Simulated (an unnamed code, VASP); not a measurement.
**Cross-check of SnSe2 between VASP and the unnamed code**

One calculation is typed for both programs; each brings its own data sets. How far apart do they land? Of the first pair: The structure shown is the start of the unnamed-code relaxation below; VASP solves that cell, so the two are compared at the walk's first step.

Method: plane waves, with VASP 6.6.1 beside it; r2SCAN with D3(BJ), in the unnamed code.

## (1) The starting structure

The structure is trigonal, space group P-3m1 (No. 164). The conventional cell has a = 3.840 Å, b = 3.840 Å, c = 6.140 Å, α = 90.00°, β = 90.00°, γ = 120.00°. Nearest to Se lie 3 Sn at 2.73 Å. Nearest to Sn lie 6 Se at 2.73 Å. Farther neighbours and most contacts between anions are not listed.

Structure file:

```cif
data_structure
_symmetry_space_group_name_H-M 'P-3m1'
_symmetry_Int_Tables_number 164
_cell_length_a 3.8400
_cell_length_b 3.8400
_cell_length_c 6.1400
_cell_angle_alpha 90.000
_cell_angle_beta 90.000
_cell_angle_gamma 120.000
_cell_volume 78.41
loop_
_atom_site_label
_atom_site_type_symbol
_atom_site_symmetry_multiplicity
_atom_site_Wyckoff_symbol
_atom_site_fract_x
_atom_site_fract_y
_atom_site_fract_z
_atom_site_occupancy
Se1 Se 2 d 0.33333 0.66667 0.74104 1
Sn1 Sn 1 a 0.00000 0.00000 0.00000 1
```

## (2) the unnamed code: relaxation, r2SCAN with D3(BJ)

The unnamed code runs on its default PAW (the set named soft_2) files.

The two programs are compared at the cell with which this relaxation starts, whose forces are those of its first step.

input.yaml reads:

```yaml
crystal:
  lattice:
    - [3.84, 0.0, 0.0]
    - [-1.92, 3.3255375505, 0.0]
    - [0.0, 0.0, 6.14]
  atoms:
    - { symbol: Se, position: [0.3333333333, 0.6666666667, 0.0] }
    - { symbol: Sn, position: [0.0, 0.0, 0.2589576547] }
    - { symbol: Se, position: [0.6666666667, 0.3333333333, 0.5179153094] }
kpoints:
  mp_grid: { grid: [8, 8, 4] }
scf:
  occupations: { method: fixed }
  max_iter: 120
hamiltonian:
  xc: r2scan
  dispersion: d3bj
output: {}
relax:
  f_tol: 0.01
  max_steps: 40
  cell: { fix: [a, b, angles] }
```

The run is started by

```console
$ dft run input.yaml --threads 4 --pin off --max-ram 8192MiB --backend cpu --events-out ev --progress --plain --runs-dir out
```

Numbers of over 12 decimals in the logs are rounded to 6 here.

Output:

```text
Warning: the engine holds no damping parameters fitted to this dispersion correction and functional, so the run takes those fitted to r2scan beside the three-body term, which d3bj leaves out (hamiltonian.dispersion, under Limitations)
Engine: dft, aarch64-unknown-linux-gnu
Pseudopotentials: kind: paw
Pseudopotential: Se, paw, valence charge 16, recommended cutoff 500 eV (meta_gga), Se.paw
Pseudopotential: Sn, paw, valence charge 14, recommended cutoff 500 eV (meta_gga), Sn.paw
Functional definition: r2SCAN
  parameter k0 = 0.174
  parameter k1 = 0.065
  parameter a1 = 4.9479
  exchange = r2scan_x(k0 = k0, k1 = k1, a1 = a1)
  correlation = r2scan_c
Crystal: 3 atoms, lattice volume = 78.408 Å³
Basis set: ecut = 500 eV, 1985 PW (Γ), exchange–correlation on 120×120×180 points (64 copies of the dense FFT grid, shifted against one another)
Bands: 28, of which v1, the nominal top of the filled ones, is band 23 counted from 1 (22 counted from 0)
Symmetry: 12 space group operations
Space group: P-3m1 (ITA 164), of the structure as read, at distance tolerance 4.3e-5 Å
k-points: 35 of 256
Non-local potential: Se, projectors of the file, l = 0: 2, l = 1: 2, l = 2: 3, l = 3: 1
Non-local potential: Sn, projectors of the file, l = 0: 2, l = 1: 2, l = 2: 2, l = 3: 2
PAW form: soft (Blöchl's): semilocal exchange-correlation on the pseudo side does not see the compensation charge
PAW frozen core: Se, regenerated for the run's functional (the file was generated under x = pbe(κ = 0.804, μ = 0.219515), c = pbe(β = 0.066725))
PAW frozen core: Sn, regenerated for the run's functional (the file was generated under x = pbe(κ = 0.804, μ = 0.219515), c = pbe(β = 0.066725))
PAW one-centre angular grid: Se, 590 points (default); XC on 160 Gauss nodes
PAW one-centre angular grid: Sn, 590 points (default); XC on 249 of its mesh's 2787 points in the sphere
Initial density: superposition of atomic densities (neutral atoms: chi_scale 0, normalization atom), corrected by the library's trained network
Initial wavefunctions: pseudopotential atomic-orbital guess
Functional: x = r2scan, c = r2scan; τ floored in thin density (d = 2e-4 eV/Å³)
SCF iter   1: F=—  HF=-16996.637216 eV  |F-HF|=—  |Δ(HF+E_count)|=         —  Δρ=6.70e-3  dr2=5.68e-2  dr2_τ=6.47e-3  ethr=1.77e-3  ⟨swp⟩=5.0  Hψ=3573  notcnv=0  defer=104
preconditioner: auto → Resta (q_TF=auto, 2.496 Å⁻¹)  ε∞=2.6  [insulator: Δε(μ)=1.004 eV  Ē_g=16.801 eV  n_scr=22 (ndim 8)  ℏωp=21.4 eV  f_vac=0.061  ε∞_Penn≈2.6]
SCF iter   2: F=—  HF=-16996.648635 eV  |F-HF|=—  |Δ(HF+E_count)|=   1.14e-2  Δρ=3.03e-3  dr2=5.16e-3  dr2_τ=2.40e-4  ethr=1.23e-4  ⟨swp⟩=3.0  Hψ=2109  notcnv=0  defer=104
SCF iter   3: F=—  HF=-16996.649068 eV  |F-HF|=—  |Δ(HF+E_count)|=   4.33e-4  Δρ=1.20e-3  dr2=7.86e-4  dr2_τ=1.45e-5  ethr=1.12e-5  ⟨swp⟩=2.9  Hψ=1744  notcnv=0  defer=70
automatic band count: iteration 3 solves 27 bands in place of 28: the levels show a gap, and the empty bands left out lie too high to hold charge; the band table lists the bands solved (type scf.n_extra_bands for more)
SCF iter   4: F=—  HF=-16996.649162 eV  |F-HF|=—  |Δ(HF+E_count)|=   9.41e-5  Δρ=2.18e-4  dr2=2.22e-5  dr2_τ=9.59e-7  ethr=1.71e-6  ⟨swp⟩=2.0  Hψ=1283  notcnv=0  defer=70
SCF iter   5: F=—  HF=-16996.649175 eV  |F-HF|=—  |Δ(HF+E_count)|=   1.33e-5  Δρ=6.52e-5  dr2=2.22e-6  dr2_τ=5.76e-8  ethr=4.83e-8  ⟨swp⟩=2.0  Hψ=1692  notcnv=0
SCF iter   6: F=-16996.649177 eV  HF=-16996.649177 eV  |F-HF|=1.22e-8  |Δ(HF+E_count)|=   1.55e-6  Δρ=7.78e-6  dr2=5.34e-8  dr2_τ=6.71e-10  ethr=2.17e-10  ⟨swp⟩=3.6  Hψ=3954  notcnv=0
SCF 1 converged in 6 iterations: F = -16996.649177 eV  dr2 = 5.34e-8
  greatest PAW one-centre occupation: 1.000 electrons in one spin orbital (limit 2), on the Se atom at site 2 (counted from 0), in its partial waves of l = 2
relax step   1: F+E_penalty+E_count = -16996.64917658 eV  Δ(F+E_penalty+E_count) = +0.000e0 eV  max|allowed force component| = 2.394e-1 eV/Å  Δτ_max = 0.0000 Å  P = -0.937 GPa  Ω = 78.408 Å³  fix = [a, b, alpha, beta, gamma]  reactions: a -0.879, b -0.879 GPa  (6 SCF iters, dr2 threshold 1.00e-7 eV, accepted)
[...]
relax step   2: F+E_penalty+E_count = -16996.61938092 eV  Δ(F+E_penalty+E_count) = +2.980e-2 eV  max|allowed force component| = 6.275e-1 eV/Å  Δτ_max = 0.0969 Å  P = +1.827 GPa  Ω = 79.331 Å³  energy of the carried Pulay correction = -3.467e-5 eV  fix = [a, b, alpha, beta, gamma]  (6 SCF iters, dr2 threshold 3.00e-7 eV, rejected (line search))
[...]
relax step   3: F+E_penalty+E_count = -16996.65543315 eV  Δ(F+E_penalty+E_count) = -6.257e-3 eV  max|allowed force component| = 1.051e-2 eV/Å  Δτ_max = 0.0319 Å  P = -0.315 GPa  Ω = 78.960 Å³  energy of the carried Pulay correction = -2.078e-5 eV  fix = [a, b, alpha, beta, gamma]  reactions: a -0.493, b -0.493 GPa  (9 SCF iters, accepted)
[...]
relax step   4: F+E_penalty+E_count = -16996.65551459 eV  Δ(F+E_penalty+E_count) = -8.145e-5 eV  max|allowed force component| = 2.635e-3 eV/Å  Δτ_max = 0.0047 Å  P = -0.316 GPa  Ω = 79.160 Å³  energy of the carried Pulay correction = -2.826e-5 eV  fix = [a, b, alpha, beta, gamma]  reactions: a -0.495, b -0.495 GPa  (6 SCF iters, dr2 threshold 6.90e-9 eV, accepted)
[...]
relax step   5: F+E_penalty+E_count = -16996.65554405 eV  Δ(F+E_penalty+E_count) = -2.946e-5 eV  max|allowed force component| = 2.630e-3 eV/Å  Δτ_max = 0.0000 Å  P = -0.315 GPa  Ω = 79.160 Å³  fix = [a, b, alpha, beta, gamma]  reactions: a -0.495, b -0.495 GPa  stress off target by 4.39e-2 GPa on what of the cell is left free  SCF on the basis re-selected at this cell (its energy is not comparable with the rows above)  (5 SCF iters)
basis re-selected at this cell: Δ(F+E_penalty+E_count) = -2.946e-5 eV, ΔP = +0.000 GPa vs the last step (what re-selecting the basis moved, of the pressure what is left beyond the Pulay correction that the steps carried, after the strain that the cell walked since its last selection, with what the two solves' SCF thresholds leave and, on support functions, any second-order correction that the steps lacked; it is no measure of the basis error at this ecutwfc). The dense FFT grid was sized anew with the basis: this SCF ran on 30×30×48 points, the steps before it on 30×30×45, so part of this shift can come from that change (see relax.cell in the input reference). [rest of the remark cut]
SCF converged after 5 iterations
Free energy (F): -16996.655544 eV
Harris-Foulkes:  -16996.655544 eV  (|F-HF|=3.64e-12)
Internal energy: -16996.655544 eV  (E = F + TS)
E sigma→0 (E₀):  -16996.655544 eV
Fermi energy:    7.447059 eV
--- Per-component energies (eV) ---
  E_band       = -909.626563
  E_kinetic    = 424.533267
  E_local      = -6109.707964  (includes V_loc(G=0)·N_el)
  E_nonlocal   = -1221.996466
  E_hartree    = 3126.664306
  E_xc         = -569.591625
  E_vxc        = -313.736795  (∫ρ·V_xc dr)
  E_paw        = -8014.907011  (= ΣΔE_a)
  E_vpaw       = 41.263883  (= ΣTr[D̂ρ^β])
  E_aug_tail   = -0.000422  (compensation charges beyond the density's cutoff)
  E_vtau       = 16.689262  (kinetic-family band-sum trace: ∫τ·v_τ [+ j·A + Jᵃ·Aᵃ] dr)
  E_ewald      = -4628.359604
  E_disp       = -0.495805  (pairwise vdW)
  E_core_change = -2.794221  (= ΣΔE_core)
  E_smearing   = -0.000000  (= −TS)
  E_closure    = -0.000000  (closes the sum)
  Σ components = -16996.655544   (vs F -16996.655544, Δ=0.00e0)
--- Forces (eV/Å), atoms counted from 1 ---
  atom   1  Se     0.00000000     0.00000000    -0.00262951
  atom   2  Sn     0.00000000     0.00000000     0.00000000
  atom   3  Se     0.00000000    -0.00000000     0.00262951
  max |Σ_I F_I| component: 1.85e-17 eV/Å
--- Stress (GPa, compression-positive) ---
       -0.494605       0.000000       0.000000
        0.000000      -0.494605      -0.000000
        0.000000      -0.000000       0.043924
  P = ⅓ Tr σ = -0.3151 GPa (-3.151 kbar)
--- Relaxed structure (4 steps of the walk, 3 accepted, 1 SCFs on fresh bases) ---
  F+E_penalty+E_count = -16996.65554405 eV   max|allowed force component| = 2.630e-3 eV/Å   (the final SCF, on the basis selected at the relaxed cell)
  cell:  # Å, volume = 79.1598 Å³
    - [3.840000, 0, 0]
    - [-1.920000, 3.325538, 0]
    - [0, 0, 6.198856]
  atoms:
    - { symbol: Se, position: [0.333333, 0.666667, 0.00596834] }
    - { symbol: Sn, position: [0, 0, 0.2589576547] }
    - { symbol: Se, position: [0.666667, 0.333333, 0.511947] }
```

Elapsed: 26 s, on 4 threads of Arm Neoverse N1, shared host; peak memory 0.64 GiB.

## (3) VASP: single point, r2SCAN with D3(BJ), start cell, pair 1

The same cell, functional and mesh now go to VASP, with its own data sets.

Lines of VASP's logs that name or quote its potential files are left out.

INCAR reads:

```
SYSTEM = SnSe2
PREC = Accurate
ENCUT = 440
EDIFF = 1E-06
NELM = 120
ISMEAR = 0
SIGMA = 0.01
LREAL = .FALSE.
ALGO = Normal
METAGGA = R2SCAN
IVDW = 12
VDW_S6 = 1
VDW_S8 = 0.78981345
VDW_A1 = 0.49484001
VDW_A2 = 5.73083694
LASPH = .TRUE.
NBANDS = 19
LORBIT = 11
LWAVE = .FALSE.
LCHARG = .FALSE.
ISIF = 2
GGA_COMPAT = .FALSE.
EFERMI = MIDGAP
LMIXTAU = .TRUE.
KPAR = 2
```

POSCAR reads:

```
SnSe2
1.0
    3.8400000000      0.0000000000      0.0000000000
   -1.9200000000      3.3255380000      0.0000000000
    0.0000000000      0.0000000000      6.1400000000
Se Sn
2 1
Direct
    0.3333332832      0.6666665664      0.0000000000
    0.6666667168      0.3333334336      0.5179153094
    0.0000000000      0.0000000000      0.2589576547
```

KPOINTS reads:

```
Automatic mesh
0
Gamma
8 8 4
0 0 0
```

Potentials, in the order of the species: Se and Sn_d (PBE family, release 64).

The run is started by

```console
$ mpirun -np 2 vasp_std
```

Output:

```text
[banner, memory and clock lines left out]
running    2 mpi-ranks, on    1 nodes
 distrk:  each k-point on    1 cores,    2 groups
 distr:  one band on    1 cores,    1 groups

 POSCAR found type information on POSCAR SeSn
 POSCAR found :  2 types and       3 ions
|                                                                             |
|               ----> ADVICE to this user running VASP <----                  |
|                                                                             |
|     You enforced a specific xc type in the INCAR file but a different       |
|     [... a line on the potential file left out ...]
|     I HOPE YOU KNOW WHAT YOU ARE DOING!                                     |
|                                                                             |

 LDA part: xc-table for (None), standard interpolation
 POSCAR, INCAR and KPOINTS ok, starting setup
 FFT: planning ... GRIDC
 FFT: planning ... GRID_SOFT
 FFT: planning ... GRID
 WAVECAR not read
 entering main loop
       N       E                     dE             d eps       ncg     rms          rms(c)
DAV:   1     0.152427124006E+03    0.15243E+03   -0.11708E+04  1336   0.147E+03
DAV:   2    -0.364741244701E+02   -0.18890E+03   -0.18275E+03  1427   0.363E+02
DAV:   3    -0.583817641246E+02   -0.21908E+02   -0.21437E+02  1643   0.116E+02
DAV:   4    -0.590605646746E+02   -0.67880E+00   -0.67757E+00  1595   0.220E+01
DAV:   5    -0.590746024919E+02   -0.14038E-01   -0.14037E-01  1830   0.338E+00    0.569E+00
DAV:   6    -0.564228077126E+02    0.26518E+01   -0.16004E+00  1733   0.186E+01    0.385E+00
DAV:   7    -0.537561368536E+02    0.26667E+01   -0.73506E-01  1402   0.558E+00    0.140E+00
DAV:   8    -0.545392668051E+02   -0.78313E+00   -0.59762E-01  1360   0.561E+00    0.609E-01
DAV:   9    -0.545113366268E+02    0.27930E-01   -0.15194E-01  1381   0.287E+00    0.377E-01
DAV:  10    -0.545767162309E+02   -0.65380E-01   -0.22945E-02  1345   0.117E+00    0.254E-01
DAV:  11    -0.546087550322E+02   -0.32039E-01   -0.54392E-02  1366   0.184E+00    0.164E-01
DAV:  12    -0.546096337526E+02   -0.87872E-03   -0.46207E-03  1477   0.520E-01    0.115E-01
DAV:  13    -0.546106298771E+02   -0.99612E-03   -0.35588E-04  1437   0.178E-01    0.811E-02
DAV:  14    -0.546122071608E+02   -0.15773E-02   -0.15238E-03  1333   0.348E-01    0.250E-02
DAV:  15    -0.546123475616E+02   -0.14040E-03   -0.29688E-04  1408   0.153E-01    0.233E-02
DAV:  16    -0.546123026126E+02    0.44949E-04   -0.14399E-04  1381   0.103E-01    0.232E-02
DAV:  17    -0.546123283156E+02   -0.25703E-04   -0.81194E-06  1534   0.209E-02    0.176E-02
DAV:  18    -0.546123288447E+02   -0.52905E-06   -0.19494E-07   787   0.382E-03
   1 F= -.55113160E+02 E0= -.55113160E+02  d E =0.000000E+00
```

(Continued in part 2 of 2.)

[Lines on the potential files, build, host, timing and source positions are cut from VASP's logs without a mark.]

[Logs are printed without paths, hosts, clocks, repeated set-up lines and the standing remarks that a program may print on its own settings, such as how far it seeks lower states.]

[Hosts, paths, dates, database ids (printed as entryN), source tags and the programs' standing remarks are cut or masked in the printed files.]

[VASP runs that did not converge can be left out without a line of their own.]
